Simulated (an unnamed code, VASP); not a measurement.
# Sb (antimonene bilayer, AA): VASP beside the unnamed code

One calculation is typed for both programs; each brings its own data sets. How far apart do they land? The cell is taken from a series of runs on this material, whose earlier steps may have relaxed, scaled, displaced or heated it; both programs get it as it stands.

Program: the unnamed code. Level of theory: plane waves, with VASP 6.6.1 beside it; PBE with D3(BJ) and PBE, spin-orbit coupling. Results are calculated unless marked as measured.

## 1. Starting point

The cell holds 4 atoms: 4 Sb. Cell: a = 4.081 Å, b = 4.081 Å, c = 24.273 Å, α = 90.0°, β = 90.0°, γ = 120.0°. Vacuum lies along c.

## 2. The unnamed code: single point, PBE with D3(BJ)

The unnamed code runs on its PAW soft_1 files.

With cell and atoms fixed, the geometry can't cause a difference; cores, projectors, grids and the points listed under the comparison can.

Contents of input.yaml:

```yaml
crystal:
  lattice:
    - [4.0805423759, 0.0, 0.0]
    - [-2.040271188, 3.5338533588, 0.0]
    - [0.0, 0.0, 24.2731018823]
  atoms:
    - { symbol: Sb, position: [0.6666666667, 0.3333333333, 0.3707807945] }
    - { symbol: Sb, position: [0.3333333333, 0.6666666667, 0.4387937203] }
    - { symbol: Sb, position: [0.6666666667, 0.3333333333, 0.5612062797] }
    - { symbol: Sb, position: [0.3333333333, 0.6666666667, 0.6292192055] }
kpoints:
  mp_grid: { grid: [12, 12, 1] }
  band_path:
    path: [[0, 0, 0], [0.5, 0, 0], [0.33333333, 0.33333333, 0], [0, 0, 0]]
    npoints: 16
hamiltonian:
  xc: pbe
  dispersion: d3bj
  pseudopotentials: { kind: paw, paw: { folder: soft_1 } }
scf:
  occupations: { method: fermi_dirac, width: 0.05 }
  convergence: { dr2_threshold: 1.0e-10 }
efield:
  axis: 3
  dipole_correction: true
  ramp_position: 0.97
  ramp_width: 0.06
  amplitude: 0
output:
  dos: { projected: true, e_range: [-6, 5] }
  bader: true
  write_potential: true
  write_density: true
  volumetric_format: npy
  elf: true
```

Started as:

```
$ dft run input.yaml --threads 4 --pin off --max-ram 6144MiB --backend cpu --events-out ev --progress --plain --runs-dir out
```

Numbers of over 12 decimals in the logs are rounded to 6 here.

Output:

```text
Engine: dft, x86_64-unknown-linux-gnu
Pseudopotentials: kind: paw
Pseudopotential: Sb, paw, valence charge 15, recommended cutoff 420 eV (normal), soft_1/Sb.paw
Functional definition: PBE
  parameter kappa = 0.804
  parameter beta = 0.066725
  exchange = pbe_x(kappa = kappa, mu = beta*pi^2/3)
  correlation = pbe_c(beta = beta)
Crystal: 4 atoms, lattice volume = 350.019 Å³
Basis set: ecut = 420 eV, 6825 PW (Γ)
Bands: 36, of which v1, the nominal top of the filled ones, is band 30 counted from 1 (29 counted from 0)
Symmetry: 6 space group operations
k-points: 19 of 144 (time reversal used)
Non-local potential: Sb, projectors of the file, l = 0: 2, l = 1: 2, l = 2: 2, l = 3: 1
PAW form: soft (Blöchl's): semilocal exchange-correlation on the pseudo side does not see the compensation charge
PAW one-centre angular grid: Sb, 590 points (default); XC on 64 Gauss nodes
Initial density: superposition of atomic densities (neutral atoms: chi_scale 0, normalization atom)
Initial wavefunctions: pseudopotential atomic-orbital guess
Functional: x = pbe(κ = 0.804, μ = 0.219515), c = pbe(β = 0.066725)
iter 1 solved again at ethr=7.24e-4 eV; its pass at ethr=3.10e-3 eV (dr2=4.34e-1 eV) is discarded
SCF iter   1: F=—  HF=-25939.316259 eV  |F-HF|=—  |Δ(HF+E_count)|=         —  Δρ=1.10e-2  dr2=4.39e-1  ethr=7.24e-4  p=0.000 e·Å  D=9.33e-14 V/Å  ΔV_dip=-0.00 eV  dr2_dipole=3.07e-11  V_vac-E_F(+/−)=4.74/4.74 eV  ⟨swp⟩=1.0  Hψ=4315  notcnv=0
efield: sawtooth ramp at fractional position 0.9700 (set: `efield.ramp_position`, or a place that a band, a saddle search or an elastic batch's reference lends), width 0.0600; the density the first Hamiltonian is built on has a dipole p = 0.000 e·Å; the dipole correction subtracts the counter field D = 9.33e-14 V/Å, which shifts the + side's vacuum level by -0.00 eV against the − side's; the planar-averaged density in the ramp window peaks in size at 4.5e-8 e/Å³
preconditioner: auto → LDOS  [insulator: Δε(μ)=0.283 eV  Ē_g=7.460 eV  σ=0.050 eV  W_gap=0.87  n_scr=56 (ndim 8)  ℏωp=8.9 eV  f_vac=0.580  D(μ)=0.15/eV (n_scr^D=2)  ε∞_Penn≈2.4  β→1.0]
SCF iter   2: F=—  HF=-25939.286876 eV  |F-HF|=—  |Δ(HF+E_count)|=   2.94e-2  Δρ=2.23e-3  dr2=1.38e-1  ethr=7.24e-4  p=0.000 e·Å  D=1.50e-6 V/Å  ΔV_dip=-0.00 eV  dr2_dipole=2.37e-9  V_vac-E_F(+/−)=3.93/3.93 eV  ⟨swp⟩=3.7  Hψ=1061  notcnv=0
SCF iter   3: F=—  HF=-25939.332629 eV  |F-HF|=—  |Δ(HF+E_count)|=   4.58e-2  Δρ=3.63e-3  dr2=5.59e-1  ethr=2.30e-4  p=-0.000 e·Å  D=-6.59e-6 V/Å  ΔV_dip=0.00 eV  dr2_dipole=8.27e-9  V_vac-E_F(+/−)=4.49/4.49 eV  ⟨swp⟩=4.4  Hψ=1287  notcnv=0  recentre
SCF iter   4: F=—  HF=-25939.268154 eV  |F-HF|=—  |Δ(HF+E_count)|=   6.45e-2  Δρ=6.27e-4  dr2=1.88e-3  ethr=2.30e-4  p=-0.000 e·Å  D=-9.27e-7 V/Å  ΔV_dip=0.00 eV  dr2_dipole=4.34e-12  V_vac-E_F(+/−)=4.19/4.19 eV  ⟨swp⟩=3.0  Hψ=1076  notcnv=0  defer=13
SCF iter   5: F=—  HF=-25939.268259 eV  |F-HF|=—  |Δ(HF+E_count)|=   1.06e-4  Δρ=1.73e-4  dr2=1.13e-4  ethr=3.14e-6  p=0.000 e·Å  D=2.20e-7 V/Å  ΔV_dip=-0.00 eV  dr2_dipole=9.44e-11  V_vac-E_F(+/−)=4.19/4.19 eV  ⟨swp⟩=2.1  Hψ=1008  notcnv=0  defer=13
SCF iter   6: F=—  HF=-25939.268276 eV  |F-HF|=—  |Δ(HF+E_count)|=   1.69e-5  Δρ=2.32e-5  dr2=1.75e-6  ethr=1.88e-7  p=0.000 e·Å  D=1.53e-6 V/Å  ΔV_dip=-0.00 eV  dr2_dipole=3.48e-10  V_vac-E_F(+/−)=4.19/4.19 eV  ⟨swp⟩=2.2  Hψ=1034  notcnv=0  defer=13
SCF iter   7: F=—  HF=-25939.268293 eV  |F-HF|=—  |Δ(HF+E_count)|=   1.66e-5  Δρ=5.51e-6  dr2=1.33e-7  ethr=2.91e-9  p=-0.000 e·Å  D=-2.76e-6 V/Å  ΔV_dip=0.00 eV  dr2_dipole=1.91e-9  V_vac-E_F(+/−)=4.19/4.19 eV  ⟨swp⟩=2.9  Hψ=1367  notcnv=0  defer=13
SCF iter   8: F=—  HF=-25939.268293 eV  |F-HF|=—  |Δ(HF+E_count)|=   1.51e-7  Δρ=1.33e-6  dr2=3.91e-8  ethr=2.22e-10  p=0.000 e·Å  D=7.82e-6 V/Å  ΔV_dip=-0.00 eV  dr2_dipole=1.45e-8  V_vac-E_F(+/−)=4.19/4.19 eV  ⟨swp⟩=2.1  Hψ=885  notcnv=0  defer=13
SCF iter   9: F=—  HF=-25939.268293 eV  |F-HF|=—  |Δ(HF+E_count)|=  1.49e-10  Δρ=8.24e-7  dr2=1.89e-8  ethr=6.52e-11  p=-0.000 e·Å  D=-5.73e-6 V/Å  ΔV_dip=0.00 eV  dr2_dipole=7.62e-9  V_vac-E_F(+/−)=4.19/4.19 eV  ⟨swp⟩=2.0  Hψ=785  notcnv=0  defer=13
SCF iter  10: F=—  HF=-25939.268293 eV  |F-HF|=—  |Δ(HF+E_count)|=  7.20e-10  Δρ=3.41e-7  dr2=1.97e-9  ethr=3.14e-11  p=-0.000 e·Å  D=-1.71e-6 V/Å  ΔV_dip=0.00 eV  dr2_dipole=6.65e-10  V_vac-E_F(+/−)=4.19/4.19 eV  ⟨swp⟩=1.8  Hψ=717  notcnv=0  defer=13
SCF iter  11: F=—  HF=-25939.268293 eV  |F-HF|=—  |Δ(HF+E_count)|=  3.27e-11  Δρ=1.00e-7  dr2=1.84e-10  ethr=3.28e-12  p=-0.000 e·Å  D=-4.98e-7 V/Å  ΔV_dip=0.00 eV  dr2_dipole=5.97e-11  V_vac-E_F(+/−)=4.19/4.19 eV  ⟨swp⟩=2.1  Hψ=803  notcnv=0  defer=13
SCF iter  12: F=-25939.268293 eV  HF=-25939.268293 eV  |F-HF|=2.18e-11  |Δ(HF+E_count)|=  5.09e-11  Δρ=2.17e-8  dr2=9.22e-12  ethr=1.00e-12  p=-0.000 e·Å  D=-5.97e-8 V/Å  ΔV_dip=0.00 eV  dr2_dipole=8.15e-13  V_vac-E_F(+/−)=4.19/4.19 eV  ⟨swp⟩=6.8  Hψ=1654  notcnv=0
SCF 1 converged in 12 iterations: F = -25939.268293 eV  dr2 = 9.22e-12
  greatest PAW one-centre occupation: 0.996 electrons in one spin orbital (limit 2), on the Sb atom at site 2 (counted from 0), in its partial waves of l = 2
NSCF: frozen V_eff on 49 k-points
efield: sawtooth ramp at fractional position 0.9700 (kept from the solve that this one continues, or follows in the run), width 0.0600; the density the first Hamiltonian is built on has a dipole p = -0.000 e·Å; the dipole correction subtracts the counter field D = -5.97e-8 V/Å, which shifts the + side's vacuum level by +0.00 eV against the − side's; the planar-averaged density in the ramp window peaks in size at 5.2e-8 e/Å³
WARN: The output density's exchange-correlation potential varies sharply where the density is thin. Do not read a vacuum level from v_tot or v_xc, or from such a field of the output density. On a cell that repeats whose density bears no net charge and no dipole along the vacuum's axis use v_es (v_loc + v_h of the components); under efield.dipole_correction with no amplitude use v_es + v_field, which holds any externa [...]
SCF converged after 12 iterations
Free energy (F): -25939.268293 eV
Harris-Foulkes:  -25939.268293 eV  (|F-HF|=2.18e-11)
Internal energy: -25939.266078 eV  (E = F + TS)
E sigma→0 (E₀):  -25939.267186 eV
Entropy (-TS):   -0.002215 eV (-0.554 meV/atom)
Fermi energy:    0.790555 eV
Dipole field:    D = 0.000001 V/Å  (p = 0.000002 e·Å, saw-weighted, corrected)
Work function:   Φ+ = 4.1908 eV   Φ− = 4.1908 eV
Levels:          The Fermi level and band energies are counted from a zero that moves with the ramp; work functions are not
--- Per-component energies (eV) ---
  E_band       = -1219.760915
  E_kinetic    = 649.299344
  E_local      = -44725.188705  (includes V_loc(G=0)·N_el)
  E_nonlocal   = 1558.791228
  E_hartree    = 21542.897207
  E_xc         = -393.933279
  E_vxc        = -360.848078  (∫ρ·V_xc dr)
  E_paw        = -18174.123443  (= ΣΔE_a)
  E_vpaw       = -1427.609996  (= ΣTr[D̂ρ^β])
  E_aug_tail   = 0.000552  (compensation charges beyond the density's cutoff)
  E_efield     = 0.000000  (sawtooth field / dipole correction)
  E_vefield    = 0.000000  (∫n·V_field dr)
  E_ewald      = 13604.280996
  E_disp       = -1.289978  (pairwise vdW)
  E_smearing   = -0.002215  (= −TS)
  E_closure    = -0.000000  (closes the sum)
  Σ components = -25939.268293   (vs F -25939.268293, Δ=0.00e0)
--- Band table (eV; the first three rows and the last of 19) ---
  k-point 0: bands = [... 26 lower, 0.0697, 0.3070, 0.3070, 0.3987, 1.7488, 2.7781, 2.9020, 2.9020, ... 2 higher]
  k-point 1: bands = [... 26 lower, -0.4227, -0.1133, 0.1370, 0.6368, 2.2572, 2.6139, 2.8278, 3.0171, ... 2 higher]
  k-point 2: bands = [... 26 lower, -0.8346, -0.5144, -0.2423, 0.4634, 1.7958, 2.3617, 3.2041, 3.3145, ... 2 higher]
  k-point 18: bands = [... 26 lower, -2.3861, -2.3861, -1.1950, -1.1950, 0.8664, 2.2091, 3.1015, 3.1015, ... 2 higher]
--- Bader charges: 4 sites ---
  site symbol  charge [e]  shift [e]
     0     Sb     -0.0060     0.0000
     1     Sb      0.0060     0.0000
     2     Sb      0.0060     0.0000
     3     Sb     -0.0060     0.0000
  estimated error of the sums over rays = 2.1e-4 e
```

Wall time 26 s (4 threads of Intel Xeon Platinum 8259CL at 2.50GHz (Skylake/Cascade Lake), shared host); peak memory 0.86 GiB.

## 3. VASP: single point, PBE with D3(BJ)

The same cell, functional, mesh and smearing now go to VASP, with its own data sets.

Lines of VASP's logs that name or quote its potential files are left out.

Contents of INCAR:

```
SYSTEM = Sb
PREC = Accurate
ENCUT = 400
EDIFF = 1E-06
NELM = 120
ISMEAR = -1
SIGMA = 0.05
LREAL = .FALSE.
ALGO = Normal
GGA = PE
IVDW = 12
NBANDS = 16
LORBIT = 11
LWAVE = .FALSE.
LCHARG = .FALSE.
ISIF = 2
LDIPOL = .TRUE.
IDIPOL = 3
DIPOL = 0.5 0.5 0.5
LVHAR = .TRUE.
LASPH = .TRUE.
GGA_COMPAT = .FALSE.
EFERMI = MIDGAP
NELMDL = -8
KPAR = 2
```

Contents of POSCAR:

```
Sb
1.0
    4.0805423759      0.0000000000      0.0000000000
   -2.0402711880      3.5338533588      0.0000000000
    0.0000000000      0.0000000000     24.2731018823
Sb
4
Direct
    0.6666666667      0.3333333333      0.3707807945
    0.3333333334      0.6666666666      0.4387937203
    0.6666666667      0.3333333333      0.5612062797
    0.3333333334      0.6666666666      0.6292192055
```

Contents of KPOINTS:

```
Automatic mesh
0
Gamma
12 12 1
0 0 0
```

Potentials, in the order of the species: Sb (PBE family, release 64).

Started as:

```
$ mpirun -np 2 vasp_std
```

Output:

```text
[banner, memory and clock lines left out]
running    2 mpi-ranks, on    1 nodes
 distrk:  each k-point on    1 cores,    2 groups
 distr:  one band on    1 cores,    1 groups

 POSCAR found type information on POSCAR Sb
 POSCAR found :  1 types and       4 ions
 LDA part: xc-table for (Slater+PW92), standard interpolation
 POSCAR, INCAR and KPOINTS ok, starting setup
 FFT: planning ... GRIDC
 FFT: planning ... GRID_SOFT
 FFT: planning ... GRID
 WAVECAR not read
 entering main loop
       N       E                     dE             d eps       ncg     rms          rms(c)
DAV:   1     0.104386827957E+03    0.10439E+03   -0.51377E+03   608   0.702E+02
DAV:   2    -0.627140923440E+01   -0.11066E+03   -0.10611E+03   824   0.132E+02
DAV:   3    -0.160551884266E+02   -0.97838E+01   -0.96905E+01   888   0.456E+01
DAV:   4    -0.162755785631E+02   -0.22039E+00   -0.22016E+00   752   0.850E+00
DAV:   5    -0.162840160358E+02   -0.84375E-02   -0.84371E-02  1040   0.177E+00
DAV:   6    -0.162840909867E+02   -0.74951E-04   -0.74951E-04   816   0.142E-01
DAV:   7    -0.162840945237E+02   -0.35370E-05   -0.35371E-05  1008   0.283E-02
DAV:   8    -0.162840946275E+02   -0.10377E-06   -0.10370E-06   712   0.344E-03    0.425E+00
DAV:   9    -0.162368648404E+02    0.47230E-01   -0.26606E-02   744   0.803E-01    0.262E+00
DAV:  10    -0.162082383104E+02    0.28627E-01   -0.63580E-02   800   0.127E+00    0.127E-01
DAV:  11    -0.162085575155E+02   -0.31921E-03   -0.23926E-03   880   0.275E-01    0.816E-02
DAV:  12    -0.162085802599E+02   -0.22744E-04   -0.80972E-04   808   0.146E-01    0.288E-02
DAV:  13    -0.162085727522E+02    0.75077E-05   -0.47395E-05   832   0.360E-02    0.142E-02
DAV:  14    -0.162085858144E+02   -0.13062E-04   -0.10808E-04   808   0.388E-02    0.685E-03
DAV:  15    -0.162086244208E+02   -0.38606E-04   -0.63856E-06   688   0.105E-02    0.486E-03
DAV:  16    -0.162087147277E+02   -0.90307E-04   -0.19001E-05   720   0.137E-02    0.203E-03
DAV:  17    -0.162087322310E+02   -0.17503E-04   -0.17607E-06   704   0.437E-03    0.142E-03
DAV:  18    -0.162087518684E+02   -0.19637E-04   -0.21744E-06   592   0.424E-03    0.603E-04
DAV:  19    -0.162087584113E+02   -0.65429E-05   -0.31780E-07   648   0.149E-03    0.248E-04
DAV:  20    -0.162087601772E+02   -0.17659E-05   -0.21380E-07   608   0.962E-04    0.249E-04
DAV:  21    -0.162087627487E+02   -0.25715E-05   -0.16910E-07   576   0.861E-04    0.998E-05
DAV:  22    -0.162087642923E+02   -0.15437E-05   -0.45052E-08   480   0.472E-04    0.645E-05
DAV:  23    -0.162087655287E+02   -0.12363E-05   -0.66290E-08   552   0.431E-04    0.256E-05
DAV:  24    -0.162087656419E+02   -0.11327E-06   -0.38278E-09   440   0.160E-04
   1 F= -.17498562E+02 E0= -.17497308E+02  d E =-.250785E-02
```

Parts of OUTCAR (step 3):

```text
ion  position               nearest neighbor table
   1  0.667  0.333  0.371-   2 2.88   2 2.88   2 2.88
   2  0.333  0.667  0.439-   1 2.88   1 2.88   1 2.88
   3  0.667  0.333  0.561-   4 2.88   4 2.88   4 2.88
   4  0.333  0.667  0.629-   3 2.88   3 2.88   3 2.88

  LATTYP: Found a hexagonal cell.
 ALAT       =     4.0805423759
 C/A-ratio  =     5.9484989117

 Subroutine GETGRP returns: Found 12 space group operations
 (whereof 12 operations were pure point group operations)

The static configuration has the point symmetry D_3d.

 Found     19 irreducible k-points:

   k-points           NKPTS =     19   k-points in BZ     NKDIM =     19   number of bands    NBANDS=     16

   dimension x,y,z NGX =    28 NGY =   28 NGZ =  160
   dimension x,y,z NGXF=    56 NGYF=   56 NGZF=  320

   ENCUT  =  400.0 eV  29.40 Ry    5.42 a.u.   6.65  6.65 39.58*2*pi/ulx,y,z

   NELECT =      20.0000    total number of electrons

 k-points in reciprocal lattice and weights: Automatic mesh
   0.00000000  0.00000000  0.00000000       0.007
   0.08333333  0.00000000  0.00000000       0.042
   0.16666667  0.00000000  0.00000000       0.042
   0.25000000  0.00000000  0.00000000       0.042
   0.33333333  0.00000000  0.00000000       0.042
   0.41666667  0.00000000  0.00000000       0.042
   0.50000000  0.00000000  0.00000000       0.021
   0.08333333  0.08333333  0.00000000       0.042
   0.16666667  0.08333333  0.00000000       0.083
[...]
0.33333333  0.25000000  0.00000000       0.083
   0.33333333  0.33333333  0.00000000       0.014

 dipolmoment           0.000000      0.000000     -0.000000 electrons x Angstroem

 average (electrostatic) potential at core
       1 -93.1594       2 -93.2220       3 -93.2220       4 -93.1594

 E-fermi :  -0.2490

 k-point     1 :       0.0000    0.0000    0.0000
  band No.  band energies     occupation
    ...
      6      -1.0021      2.00000
      7      -1.0021      2.00000
      8      -0.7672      1.99994
      9      -0.7672      1.99994
     10      -0.6395      1.99919
     11       0.6469      0.00000
     12       1.6814      0.00000
     13       1.8443      0.00000
     14       1.8443      0.00000
     15       1.9288      0.00000
    ...

 k-point     2 :       0.0833    0.0000    0.0000
  band No.  band energies     occupation
    ...
      6      -1.7475      2.00000
      7      -1.4977      2.00000
      8      -1.1854      2.00000
      9      -0.9377      2.00000
     10      -0.3973      1.90203
     11       1.1743      0.00000
     12       1.5378      0.00000
     13       1.7673      0.00000
     14       1.9620      0.00000
     15       2.1387      0.00000
    ...

 k-point     3 :       0.1667    0.0000    0.0000
  band No.  band energies     occupation
    ...
      6      -2.7169      2.00000
      7      -1.8762      2.00000
      8      -1.5872      2.00000
      9      -1.3179      2.00000
     10      -0.5642      1.99635
     11       0.7289      0.00000
     12       1.2944      0.00000
     13       2.1548      0.00000
     14       2.2408      0.00000
     15       2.5700      0.00000
    ...

 Edisp (eV)   -1.28980

  Total       0.06446     0.06446     0.21840    -0.00000     0.00000     0.00000
  in kB       0.29505     0.29505     0.99972    -0.00000     0.00000     0.00000
  external pressure =        0.53 kB  Pullay stress =        0.00 kB

  energy-cutoff  :      400.00
  volume of cell :      350.02
      direct lattice vectors                 reciprocal lattice vectors
     4.080542376  0.000000000  0.000000000     0.245065461  0.141488610  0.000000000
    -2.040271188  3.533853359  0.000000000     0.000000000  0.282977220  0.000000000
     0.000000000  0.000000000 24.273101882     0.000000000  0.000000000  0.041197866

 POSITION                                       TOTAL-FORCE (eV/Angst)
 -----------------------------------------------------------------------------------
      2.04027      1.17795      9.00000         0.000000     -0.000000     -0.078173
      0.00000      2.35590     10.65088        -0.000000      0.000000      0.085457
      2.04027      1.17795     13.62222         0.000000      0.000000     -0.085457
      0.00000      2.35590     15.27310        -0.000000      0.000000      0.078173
 -----------------------------------------------------------------------------------
    total drift:                               -0.000000      0.000000      0.000000

  FREE ENERGIE OF THE ION-ELECTRON SYSTEM (eV)
  ---------------------------------------------------
  free  energy   TOTEN  =       -17.4985620265 eV

  energy  without entropy=      -17.4960541792  energy(sigma->0) =      -17.49730810

 vacuum level on the upper side and lower side of the slab         3.944         3.944

 total charge
# of ion       s       p       d       tot
------------------------------------------
    1        1.212   1.169   0.027   2.409
    2        1.215   1.161   0.030   2.406
    3        1.215   1.161   0.030   2.406
    4        1.212   1.169   0.027   2.409
--------------------------------------------------
tot          4.854   4.661   0.115   9.630

[... 3 further parts left out ...]
```

## 4. Differences

Known differences besides the potentials themselves: the data sets hold 60 valence electrons in the unnamed code (on its PAW soft_1 files) and 20 in VASP; the cutoff is 420 eV in the unnamed code and 400 eV in VASP. Total energies have different zeros and are not compared.

The two programs side by side:

```tsv
quantity	unnamed code	VASP	difference
gap on the k mesh (eV)	0.230	0.218	+0.011
```

A gap on the mesh is an upper bound, since the band edges may lie between its points. Where the cell holds vacuum, a pressure given here is an average over it and none of the material.

(Continued in part 2 of 2.)

[Lines on the potential files, build, host, timing and source positions are cut from VASP's logs without a mark.]

[Logs are printed without paths, hosts, clocks, repeated set-up lines and the standing remarks that a program may print on its own settings, such as how far it seeks lower states.]

[Hosts, paths, dates, database ids (printed as entryN), source tags and the programs' standing remarks are cut or masked in the printed files.]

[VASP runs that did not converge can be left out without a line of their own.]
